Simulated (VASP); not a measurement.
Calculation: LDA (Ceperley-Alder, Perdew-Zunger), VASP's LDA PAW potentials (set 64) (plane waves; VASP 6.6.1).

VASP input:

**INCAR**
```
ALGO = Normal
EDIFF = 1E-6
EDIFFG = -0.02
ENCUT = 480
IBRION = 2
ISIF = 3
ISMEAR = 0
LASPH = .TRUE.
LCHARG = .FALSE.
LMAXMIX = 6
LREAL = .FALSE.
LWAVE = .FALSE.
NELM = 100
NSW = 60
PREC = Accurate
SIGMA = 0.05
SYSTEM = HfS2
```

File KPOINTS:
```
Regular mesh
0
G
  7 7 4
```

POSCAR:
```
HfS2
1.0
  3.5612887180   0.0000000000   0.0000000000
 -1.7806443590   3.0841662964   0.0000000000
  0.0000000000   0.0000000000   5.6816083751
Hf S
1 2
Cartesian
  0.0000000000   0.0000000000   0.0000000000
 -0.0000017806   2.0561118923   1.4382082527
  1.7806461396   1.0280544041   4.2434001224
```

POTCAR, in this order: Hf_pv S (LDA.64 set). Program: vasp_std.

The resulting files:

File OUTCAR:
```
 ion  position               nearest neighbor table
   1  0.000  0.000  0.000-   2 2.51   3 2.51   2 2.51   3 2.51   3 2.51   2 2.51
   2  0.333  0.667  0.253-   1 2.51   1 2.51   1 2.51
   3  0.667  0.333  0.747-   1 2.51   1 2.51   1 2.51
  LATTYP: Found a hexagonal cell.
 ALAT       =     3.5612887180
 C/A-ratio  =     1.5953798821
 Subroutine PRICEL returns:
 Original cell was already a primitive cell.
 Subroutine GETGRP returns: Found 12 space group operations
The static configuration has the point symmetry D_3d.
The dynamic configuration has the point symmetry D_3d.
 Subroutine INISYM returns: Found 12 space group operations
 Subroutine IBZKPT returns following result:
 Found     28 irreducible k-points:

 Following reciprocal coordinates:
            Coordinates               Weight
  0.000000  0.000000  0.000000      1.000000
  0.142857 -0.000000  0.000000      6.000000
  0.285714 -0.000000  0.000000      6.000000
  0.428571  0.000000  0.000000      6.000000
  0.142857  0.142857  0.000000      6.000000
  0.285714  0.142857  0.000000     12.000000
  0.428571  0.142857  0.000000      6.000000
  0.285714  0.285714  0.000000      6.000000
  0.000000  0.000000  0.250000      2.000000
  0.142857 -0.000000  0.250000      6.000000
  0.000000  0.142857  0.250000      6.000000
  0.285714 -0.000000  0.250000      6.000000
  0.000000  0.285714  0.250000      6.000000
  0.428571  0.000000  0.250000      6.000000
  0.000000  0.428571  0.250000      6.000000
  0.142857  0.142857  0.250000     12.000000
  0.285714  0.142857  0.250000     12.000000
 -0.142857  0.428571  0.250000     12.000000
  0.428571  0.142857  0.250000     12.000000
  0.285714  0.285714  0.250000     12.000000
  0.000000  0.000000  0.500000      1.000000
  0.142857 -0.000000  0.500000      6.000000
  0.285714 -0.000000  0.500000      6.000000
  0.428571  0.000000  0.500000      6.000000
  0.142857  0.142857  0.500000      6.000000
  0.285714  0.142857  0.500000     12.000000
  0.428571  0.142857  0.500000      6.000000
  0.285714  0.285714  0.500000      6.000000
   k-points           NKPTS =     28   k-points in BZ     NKDIM =     28   number of bands    NBANDS=     15
   number of dos      NEDOS =    301   number of ions     NIONS =      3
   total plane-waves  NPLWV =  32928
   dimension x,y,z NGX =    28 NGY =   28 NGZ =   42
   dimension x,y,z NGXF=    56 NGYF=   56 NGZF=   84
   ions per type =               1   2
   PREC   = accura    normal or accurate (medium, high low for compatibility)
   ISTART =      0    job   : 0-new  1-cont  2-samecut
   ICHARG =      2    charge: 1-file 2-atom 10-const
   ISPIN  =      1    spin polarized calculation?
   LNONCOLLINEAR =      F non collinear calculations
   LSORBIT =      F    spin-orbit coupling
   INIWAV =      1    electr: 0-lowe 1-rand  2-diag
   ENCUT  =  480.0 eV  35.28 Ry    5.94 a.u.   6.36  6.36 10.15*2*pi/ulx,y,z
   NELM   =    100;   NELMIN=  2; NELMDL= -5     # of ELM steps
   EDIFF  = 0.1E-05   stopping-criterion for ELM
   LREAL  =      F    real-space projection
   NLSPLINE    = F    spline interpolate recip. space projectors
   LMAXMIX     =    6 max onsite mixed and CHGCAR
   VOSKOWN=      0    Vosko Wilk Nusair interpolation
   EDIFFG = -.2E-01   stopping-criterion for IOM
   NSW    =     60    number of steps for IOM
   NBLOCK =      1;   KBLOCK =     60    inner block; outer block
   IBRION =      2    ionic relax: 0-MD 1-quasi-New 2-CG
   NFREE  =      1    steps in history (QN), initial steepest desc. (CG)
   ISIF   =      3    stress and relaxation
   ISYM   =      2    0-nonsym 1-usesym 2-fastsym
   TEIN   =    0.0    initial temperature
   TEBEG  =    0.0;   TEEND  =   0.0 temperature during run
...
```

### OSZICAR
```
       N       E                     dE             d eps       ncg     rms          rms(c)
DAV:   1     0.886069447170E+02    0.88607E+02   -0.10817E+04   840   0.124E+03
DAV:   2    -0.214532180442E+02   -0.11006E+03   -0.10800E+03  1071   0.256E+02
DAV:   3    -0.265018362768E+02   -0.50486E+01   -0.50379E+01  1197   0.496E+01
DAV:   4    -0.265561970381E+02   -0.54361E-01   -0.54351E-01  1121   0.609E+00
DAV:   5    -0.265573914467E+02   -0.11944E-02   -0.11943E-02  1227   0.810E-01    0.551E+01
DAV:   6    -0.250091644599E+02    0.15482E+01   -0.51861E+00   994   0.114E+01    0.398E+01
DAV:   7    -0.249245129582E+02    0.84652E-01   -0.15641E+00  1141   0.791E+00    0.326E+00
DAV:   8    -0.248756539359E+02    0.48859E-01   -0.21433E-01  1029   0.308E+00    0.191E+00
DAV:   9    -0.248716883893E+02    0.39655E-02   -0.36204E-02  1127   0.118E+00    0.738E-01
DAV:  10    -0.248717759611E+02   -0.87572E-04   -0.29397E-03  1113   0.339E-01    0.292E-01
DAV:  11    -0.248718563741E+02   -0.80413E-04   -0.58634E-04  1092   0.152E-01    0.497E-01
DAV:  12    -0.248717720300E+02    0.84344E-04   -0.33635E-04  1085   0.110E-01    0.506E-02
DAV:  13    -0.248717733092E+02   -0.12791E-05   -0.17540E-05  1181   0.303E-02    0.397E-03
DAV:  14    -0.248717733276E+02   -0.18485E-07   -0.35474E-07   791   0.448E-03
   1 F= -.24871773E+02 E0= -.24871773E+02  d E =-.248718E+02
       N       E                     dE             d eps       ncg     rms          rms(c)
DAV:   1    -0.248721108462E+02   -0.33754E-03   -0.11712E-02   875   0.786E-01    0.182E-01
DAV:   2    -0.248719579352E+02    0.15291E-03   -0.92772E-04  1156   0.176E-01    0.663E-02
DAV:   3    -0.248719320431E+02    0.25892E-04   -0.65431E-05  1085   0.560E-02    0.386E-02
DAV:   4    -0.248719179433E+02    0.14100E-04   -0.22861E-05  1199   0.351E-02    0.182E-02
DAV:   5    -0.248719165102E+02    0.14331E-05   -0.17079E-06   742   0.101E-02    0.136E-02
DAV:   6    -0.248719162208E+02    0.28937E-06   -0.84300E-07   651   0.700E-03
   2 F= -.24871916E+02 E0= -.24871916E+02  d E =-.142893E-03
```

File OUTCAR:
```
------------------------ aborting loop because EDIFF is reached ----------------------------------------
  FORCE on cell =-STRESS in cart. coord.  units (eV):
  Direction    XX          YY          ZZ          XY          YZ          ZX
  --------------------------------------------------------------------------------------
  Total       -0.0130629     -0.0130629      0.0034412      0.0000000      0.0000000      0.0000000
  in kB       -0.3357430     -0.3357429      0.0884452      0.0000000      0.0000000      0.0000000
  external PRESSURE =      -0.1943469 kB  Pullay stress =       0.0000000 kB
  volume of cell :       62.34
      direct lattice vectors                 reciprocal lattice vectors
     3.558285609  0.000000000  0.000000000     0.281034214  0.162255190  0.000000000
    -1.779142804  3.081565528  0.000000000     0.000000000  0.324510380  0.000000000
     0.000000000  0.000000000  5.685021011     0.000000000  0.000000000  0.175900845
  FREE ENERGIE OF THE ION-ELECTRON SYSTEM (eV)
  ---------------------------------------------------
  free  energy   TOTEN  =       -24.8719162208 eV

  energy  without entropy=      -24.8719162208  energy(sigma->0) =      -24.87191622

 reached required accuracy - stopping structural energy minimisation
```
(Selected blocks of OUTCAR.)

CONTCAR:
```
HfS2
   1.00000000000000
     3.5582856088105799    0.0000000000000000    0.0000000000000000
    -1.7791428044052899    3.0815655280666867    0.0000000000000000
     0.0000000000000000    0.0000000000000000    5.6850210112284580
  Hf              S
     1     2
Direct
     0.0000000000000000    0.0000000000000000    1.0000000000000000
     0.3333330000000032    0.6666669999999968    0.2533973414240969
     0.6666669999999968    0.3333330000000032    0.7466026585759031
```

The compound is HfS2 in the 1T layered structure. This run relaxes it. Symmetry was kept, so distortions that lower it aren't found. The start is the result of an earlier pass.
